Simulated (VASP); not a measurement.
# Ho4Ti (P4/mmm) in VASP: a series of runs, part 2 of 2

VASP 6.6.1.

## 3. Relaxation of cell and atoms, PBE

This run uses another cell than the first one, of 24.46 Å³/atom.

The input, INCAR:

```
  PREC = Accurate
  ENCUT = 500
  EDIFF = 1E-7
  ISMEAR = 0
  SIGMA = 0.2
  LREAL = False
  LASPH = True
  NELM = 200
  ALGO = Normal
  ISIF = 3
  LWAVE = False
  LCHARG = False
  GGA = PE
  IBRION = 2
  NSW = 36
  EDIFFG = -0.08
  GGA_COMPAT = False
  NELMIN = 4
  LMAXMIX = 6
```

The input, KPOINTS:

```
regular mesh
0
Gamma
  5 5 2
```

The input, POSCAR:

```
Ho4Ti
1.0
    3.5718188200      0.0000000000      0.0000000000
    0.0000000000      3.5718188200      0.0000000000
    0.0000000000      0.0000000000      9.5857556700
Ho Ti
4 1
Direct
    0.5000000000      0.0000000000      0.5000000000
    0.0000000000      0.5000000000      0.5000000000
    0.0000000000      0.0000000000      0.6985463400
    0.0000000000      0.0000000000      0.3014536600
    0.0000000000      0.0000000000      0.0000000000
```

Potentials or basis: VASP PAW PBE potentials, release 64 (Ho_3, Ti_sv), 4f in core.

Run with:

```
cat potpaw_PBE.64/Ho_3/POTCAR potpaw_PBE.64/Ti_sv/POTCAR > POTCAR
mpirun -np 1 vasp_std > vasp.out
```

OUTCAR:

```text
PREC = Accurate
   ENCUT = 500
   EDIFF = 1E-7
   ISMEAR = 0
   LREAL = False
   LASPH = True
   NELM = 200
   ISIF = 3
   GGA = PE
   IBRION = 2
   NSW = 36
   EDIFFG = -0.08
   NELMIN = 4

 ion  position               nearest neighbor table
   1  0.500  0.000  0.500-   2 2.53   2 2.53   2 2.53   2 2.53   4 2.61   3 2.61   4 2.61   3 2.61

   2  0.000  0.500  0.500-   1 2.53   1 2.53   1 2.53   1 2.53   3 2.61   4 2.61   4 2.61   3 2.61

   3  0.000  0.000  0.699-   1 2.61   2 2.61   2 2.61   1 2.61   5 2.89   4 3.81
   4  0.000  0.000  0.301-   1 2.61   2 2.61   2 2.61   1 2.61   5 2.89   3 3.81
   5  0.000  0.000  0.000-   3 2.89   4 2.89

  LATTYP: Found a simple tetragonal cell.
 ALAT       =     3.5718188200
 C/A-ratio  =     2.6837183388

  Lattice vectors:

 A1 = (   3.5718188200,   0.0000000000,   0.0000000000)
 A2 = (   0.0000000000,   3.5718188200,   0.0000000000)
 A3 = (   0.0000000000,   0.0000000000,   9.5857556700)

Analysis of symmetry for initial positions (statically):
=====================================================================
 Subroutine PRICEL returns:
 Original cell was already a primitive cell.

 Routine SETGRP: Setting up the symmetry group for a
 simple tetragonal supercell.

 Subroutine GETGRP returns: Found 16 space group operations
 (whereof 16 operations were pure point group operations)
 out of a pool of 16 trial point group operations.

The static configuration has the point symmetry D_4h.
[... 139 lines left out ...]
 Gauss-broadening in eV      SIGMA  =   0.20
  energy-cutoff  :      500.00
  volume of cell :      122.29
 maximum number of plane-waves:      3146
 NGX is ok and might be reduce to    28
   NGX = 13   NGY = 13   NGZ = 35

--------------------------------------- Ionic step        1  -------------------------------------------

 number of electron      48.0000009 magnetization

 Free energy of the ion-electron system (eV)
  ---------------------------------------------------
  ext. energy  EPLUGINS =         0.00000000
  ---------------------------------------------------
  free energy    TOTEN  =       -10.86952844 eV

  energy without entropy =      -10.69363685  energy(sigma->0) =      -10.78158265

 E-fermi :   3.7276     XC(G=0): -10.3042

 val. band max:        3.7265874284   @ k =   0.4000   0.0000   0.5000
 cond. band min:       3.7296527582   @ k =   0.4000   0.2000   0.5000
 fundamental gap:      0.0030653298
 Fermi energy:         3.7276476587

 k-point     1 :       0.0000    0.0000    0.0000
  band No.  band energies     occupation
      1     -53.7093      2.00000
      2     -29.9783      2.00000
      3     -29.9783      2.00000
      4     -29.8907      2.00000
      5     -21.9169      2.00000
      6     -21.9169      2.00000
[... 633 lines left out ...]
--------------------------------------- Ionic step        8  -------------------------------------------

 number of electron      48.0000008 magnetization

 Free energy of the ion-electron system (eV)
  ---------------------------------------------------
  ext. energy  EPLUGINS =         0.00000000
  ---------------------------------------------------
  free energy    TOTEN  =       -19.02162375 eV

  energy without entropy =      -18.74717137  energy(sigma->0) =      -18.88439756

 E-fermi :   1.9437     XC(G=0):  -8.7579

 val. band max:        1.9387532444   @ k =   0.2000   0.2000   0.0000
 cond. band min:       1.9471731714   @ k =   0.4000   0.4000   0.5000
 fundamental gap:      0.0084199270
 Fermi energy:         1.9436850110

 k-point     1 :       0.0000    0.0000    0.0000
  band No.  band energies     occupation
      1     -55.3659      2.00000
      2     -31.7587      2.00000
      3     -31.7587      2.00000
      4     -31.4105      2.00000
      5     -22.7297      2.00000
      6     -22.7297      2.00000
[... 393 lines left out ...]
  FREE ENERGIE OF THE ION-ELECTRON SYSTEM (eV)
  ---------------------------------------------------
  free  energy   TOTEN  =       -19.0216237507 eV

  energy  without entropy=      -18.7471713695  energy(sigma->0) =      -18.88439756

 reached required accuracy - stopping structural energy minimisation
```

It took 27 min on 1 thread of Intel Xeon Platinum 8259CL at 2.50GHz (Skylake/Cascade Lake), shared host; peak memory 0.25 GiB.

Results:

* Free energy: -19.0216 eV
* Relaxed volume: 37.25 Å³/atom
* Relaxed cell: a = 4.020 Å, b = 4.020 Å, c = 11.529 Å, α = 90.00°, β = 90.00°, γ = 90.00°
* Space group after relaxing (to 0.1 Å): P4/mmm (No. 123)
* Energy gained by relaxing: 1630.4 meV/atom
* Ionic steps: 8
* Pressure after relaxing: 0.1 GPa
* Largest force after relaxing: 0.039 eV/Å
* Band gap on the k mesh: zero (bands 24 and 25 overlap by 0.12 eV)

Forces on the atoms (eV/Å):
```
Ho   0.000  0.000  0.000
Ho   0.000  0.000  0.000
Ho   0.000  0.000  0.039
Ho   0.000  0.000 -0.039
Ti   0.000  0.000  0.000
```

The path:
```tsv
step	energy change (eV)	largest force (eV/Å)	pressure (GPa)	volume (Å³)
1	0.0000	8.2745	33.63	122.29
2	-7.4564	0.0202	-3.67	237.34
3	-7.8942	0.8186	-0.43	200.77
4	-7.8980	0.7404	-0.74	203.32
5	-7.9779	0.6432	-0.64	198.86
6	-8.0869	0.3909	0.36	185.72
7	-8.1373	0.2024	0.23	186.05
8	-8.1521	0.0393	0.11	186.27
```

Final structure:
```yaml
crystal:
  lattice:
    - [4.01953, 0.00000, 0.00000]
    - [0.00000, 4.01953, 0.00000]
    - [0.00000, 0.00000, 11.52911]
  atoms:
    - { symbol: Ho, position: [0.50000, 0.00000, 0.50000] }
    - { symbol: Ho, position: [0.00000, 0.50000, 0.50000] }
    - { symbol: Ho, position: [0.00000, 0.00000, 0.75275] }
    - { symbol: Ho, position: [0.00000, 0.00000, 0.24725] }
    - { symbol: Ti, position: [0.00000, 0.00000, 0.00000] }
```

Caveat: the volume moved by over 15 % at a fixed basis, so the end points are rough; the highest band is partly filled, so the run has too few bands; spin-orbit coupling is left out, which moves the levels of the heavy elements; the 4f electrons are frozen in the core, so they carry no moment and show no levels; the relaxation stopped at a loose force limit of 0.08 eV/Å, so its end isn't a converged minimum.

The gap in the log of VASP goes by the Fermi energy; the results here count the filled bands.